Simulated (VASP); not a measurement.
Method: PBE GGA, VASP's PBE PAW potentials (set 64) (plane waves; VASP).

A VASP calculation is set up with these files.

KPOINTS:
```
Automatic mesh
0
Gamma
4 4 1
0 0 0
```

**POSCAR**
```
Ge(100) with 1 SiH3
1
    8.1458700000     0.0000000000     0.0000000000
    0.0000000000     8.1458700000     0.0000000000
    0.0000000000     0.0000000000    28.8606000000
Ge H Si
32 11 1
Direct
  0.0000015026   0.9981790582   0.2928936784
  0.2498911053   0.9954256047   0.3418618427
  0.2491963104   0.2420249920   0.3930268731
  0.0000749598   0.2365888030   0.4434974636
  0.9998811422   0.9927884590   0.4974999540
  0.2516052432   0.9905293411   0.5485293640
  0.2444581219   0.2543945161   0.5945835505
  0.9998315599   0.3508183336   0.6396192629
  0.9998745051   0.4988867970   0.2953139803
  0.2496512896   0.4967079619   0.3442039563
  0.2501977833   0.7500107422   0.3932009558
  0.9999758890   0.7499935678   0.4435042421
  0.9999007194   0.4921537347   0.4900426400
  0.2497008218   0.4965973481   0.5392153109
  0.2604336716   0.7301291547   0.5959108498
  0.0005249327   0.6654561570   0.6389821853
  0.4997726509   0.9983993034   0.2930878111
  0.7502250246   0.9961841454   0.3418066716
  0.7507629675   0.2418485754   0.3930064372
  0.5000352686   0.2405769138   0.4426581508
  0.4999804515   0.9961415451   0.4964156428
  0.7481673059   0.9904966069   0.5485784066
  0.7553749651   0.2546362520   0.5946067589
  0.4998059443   0.3829773353   0.6240739299
  0.4999154655   0.4992462074   0.2954398199
  0.7504315640   0.4967075840   0.3442316269
  0.7501040512   0.7502216324   0.3932064939
  0.5004869666   0.7509081021   0.4432460327
  0.5000338504   0.4953689793   0.4902144972
  0.7501762871   0.4967816387   0.5392624742
  0.7403785684   0.7298039365   0.5959426013
  0.5003425825   0.6794678133   0.6513463582
  0.0002070684   0.1509188601   0.2605712752
  0.0000358461   0.8489539286   0.2594586402
  0.9998873745   0.6512142669   0.2628264832
  0.9999407276   0.3483292078   0.2622245724
  0.4998543961   0.1501962278   0.2607495175
  0.4999947307   0.8491370182   0.2598126783
  0.5000513148   0.6504529219   0.2629220430
  0.5000494217   0.3483978763   0.2621807329
  0.8595327829   0.3229979293   0.7434625476
  0.9820982497   0.0638976196   0.7193092390
  0.1572965188   0.2936103556   0.7406429544
  0.0000420959   0.2463786462   0.7176004932
```

**INCAR**
```
SYSTEM=Ge(100) with 1 SiH3
PREC=Normal; ENCUT=450; LREAL=Auto
LASPH=T; SYMPREC=1E-4
EDIFF=1E-6; NELM=100; NELMIN=4
ALGO=Normal; LMAXMIX=4
ISMEAR=0; SIGMA=0.05
GGA=PE
ISPIN=2; MAGMOM=44*0.0227; NUPDOWN=1
LWAVE=F; LCHARG=F; LORBIT=11
LVHAR=T
DIPOL=0.5 0.5 0.5
LDIPOL=T; IDIPOL=3
```

POTCAR, in this order: Ge H Si (PBE.64 set). Program: vasp_std. Read from the step before: WAVECAR.

Output of the run:

OSZICAR:
```
       N       E                     dE             d eps       ncg     rms          rms(c)
DAV:   1    -0.180744869978E+03   -0.18074E+03   -0.27045E-05  4664   0.252E-02    0.535E-03
DAV:   2    -0.180744865303E+03    0.46755E-05   -0.17244E-05  4626   0.286E-02    0.318E-03
DAV:   3    -0.180744863909E+03    0.13943E-05   -0.31766E-06  3752   0.109E-02    0.145E-03
DAV:   4    -0.180744863831E+03    0.77321E-07   -0.23554E-06  3232   0.383E-03
   1 F= -.18074486E+03 E0= -.18074366E+03  d E =-.241538E-02  mag=     1.0000
```

### OUTCAR
```
------------------------ aborting loop because EDIFF is reached ----------------------------------------
  FORCE on cell =-STRESS in cart. coord.  units (eV):
  Direction    XX          YY          ZZ          XY          YZ          ZX
  --------------------------------------------------------------------------------------
  Total        1.6319972      5.9674182     -1.1651354      0.0622324      0.3560266      0.0116576
  in kB        1.3653679      4.9924848     -0.9747802      0.0520651      0.2978604      0.0097530
  external PRESSURE =       1.7943575 kB  Pullay stress =       0.0000000 kB
  volume of cell :     1915.05
      direct lattice vectors                 reciprocal lattice vectors
     8.145870000  0.000000000  0.000000000     0.122761596  0.000000000  0.000000000
     0.000000000  8.145870000  0.000000000     0.000000000  0.122761596  0.000000000
     0.000000000  0.000000000 28.860600000     0.000000000  0.000000000  0.034649314
 POSITION                                       TOTAL-FORCE (eV/Angst)
 -----------------------------------------------------------------------------------
      0.00001      8.13104      8.45309         0.009302      0.038972      0.020953
      2.03558      8.10861      9.86634        -0.016674      0.041203      0.011019
      2.02992      1.97150     11.34299        -0.007558     -0.034589     -0.039147
      0.00061      1.92722     12.79960        -0.007102      0.010395     -0.002536
      8.14490      8.08713     14.35815         0.002277     -0.001782     -0.029908
      2.04954      8.06872     15.83089        -0.015053      0.026919     -0.047571
      1.99132      2.07226     17.16004        -0.015552      0.004576     -0.000897
      8.14450      2.85772     18.45980         0.017677     -0.005827     -0.043905
      8.14485      4.06387      8.52294         0.007333      0.001883     -0.029927
      2.03363      4.04612      9.93393        -0.004445     -0.011787      0.053046
      2.03808      6.10949     11.34802        -0.016935     -0.010963      0.000611
      8.14567      6.10935     12.79980         0.010317     -0.029413      0.009789
      8.14506      4.00902     14.14292        -0.005573     -0.008223     -0.027419
      2.03403      4.04522     15.56208        -0.015560      0.035112      0.001998
      2.12146      5.94754     17.19834         0.025819     -0.030400     -0.026711
      0.00428      5.42072     18.44141        -0.012126     -0.004828      0.036907
      4.07108      8.13283      8.45869         0.026475     -0.000100      0.054367
      6.11124      8.11479      9.86475        -0.014240     -0.038961     -0.022604
      6.11562      1.97007     11.34240         0.020780      0.007494     -0.014002
      4.07322      1.95971     12.77538        -0.001919     -0.049016      0.051477
      4.07278      8.11444     14.32685        -0.003084      0.047445     -0.017702
      6.09447      8.06846     15.83230         0.020639      0.024536     -0.040273
      6.15319      2.07423     17.16071         0.001185     -0.008316     -0.014663
      4.07135      3.11968     18.01115         0.007968     -0.002709      0.006527
      4.07225      4.06679      8.52657         0.013074     -0.148785      0.003583
      6.11292      4.04612      9.93473        -0.020605     -0.010102      0.058114
      6.11025      6.11121     11.34818         0.034673      0.009703     -0.040468
      4.07690      6.11680     12.79235        -0.016578      0.009858      0.025475
      4.07321      4.03521     14.14788        -0.004555      0.020781     -0.011066
      6.11084      4.04672     15.56344         0.018478      0.022062     -0.028674
      6.03103      5.94489     17.19926        -0.009095     -0.003033     -0.012695
      4.07573      5.53486     18.79825         0.002430      0.009170      0.048828
      0.00169      1.22937      7.52024        -0.000493     -0.038205      0.027646
      0.00029      6.91547      7.48813        -0.004778      0.004569     -0.021857
      8.14495      5.30471      7.58533        -0.002000     -0.052935      0.037288
      8.14539      2.83744      7.56796        -0.002327      0.046825      0.017591
      4.07175      1.22348      7.52539        -0.005200      0.039910     -0.023470
      4.07289      6.91696      7.49835        -0.000954     -0.023511     -0.045591
      4.07335      5.29850      7.58809        -0.002921      0.036885     -0.012263
      4.07334      2.83800      7.56669        -0.002483      0.095512      0.063529
      7.00164      2.63110     21.45678         0.084521     -0.053817     -0.047633
      8.00004      0.52050     20.75970         0.004226     -0.013620     -0.031830
      1.28132      2.39171     21.37540         0.018354      0.007674      0.015443
      0.00034      2.00697     20.71038        -0.117717      0.039440      0.088622
 -----------------------------------------------------------------------------------
    total drift:                                0.079889     -0.056024      0.032682
  FREE ENERGIE OF THE ION-ELECTRON SYSTEM (eV)
  ---------------------------------------------------
  free  energy   TOTEN  =      -180.7448638314 eV

  energy  without entropy=     -180.7424484539  energy(sigma->0) =     -180.74365614

 total charge

# of ion       s       p       d       tot
------------------------------------------
    1        1.103   1.360   0.081   2.544
    2        1.122   1.237   0.054   2.413
    3        1.131   1.205   0.054   2.391
    4        1.134   1.202   0.054   2.390
    5        1.140   1.172   0.051   2.362
    6        1.141   1.156   0.052   2.349
    7        1.143   1.186   0.051   2.380
    8        1.129   1.219   0.054   2.402
    9        1.103   1.363   0.080   2.546
   10        1.123   1.228   0.053   2.404
   11        1.131   1.207   0.054   2.392
   12        1.135   1.196   0.054   2.385
   13        1.138   1.218   0.056   2.412
   14        1.147   1.188   0.058   2.393
   15        1.146   1.164   0.052   2.362
   16        1.199   1.058   0.037   2.294
   17        1.103   1.365   0.081   2.550
   18        1.122   1.237   0.054   2.413
   19        1.131   1.206   0.054   2.392
   20        1.136   1.199   0.054   2.389
   21        1.138   1.176   0.051   2.365
   22        1.141   1.156   0.052   2.348
   23        1.143   1.186   0.051   2.380
   24        1.206   1.041   0.044   2.291
   25        1.103   1.362   0.080   2.545
   26        1.123   1.228   0.053   2.404
   27        1.131   1.207   0.054   2.392
   28        1.133   1.203   0.054   2.390
   29        1.136   1.219   0.057   2.411
   30        1.147   1.189   0.058   2.394
   31        1.145   1.165   0.052   2.363
   32        1.242   1.001   0.038   2.281
   33        0.536   0.014   0.000   0.550
   34        0.538   0.014   0.000   0.551
   35        0.535   0.014   0.000   0.549
   36        0.536   0.014   0.000   0.550
   37        0.538   0.014   0.000   0.552
   38        0.539   0.014   0.000   0.552
   39        0.538   0.014   0.000   0.552
   40        0.535   0.014   0.000   0.548
...
```
(Selected blocks of OUTCAR.)

This is a single-point run, and its electronic loop converged. The geometry is not fully relaxed: the largest force is about 0.15 eV/Å. The total moment of 1 μB was imposed by NUPDOWN, not found by the run.

The cell is a thin slab with vacuum, built from Ge (diamond).
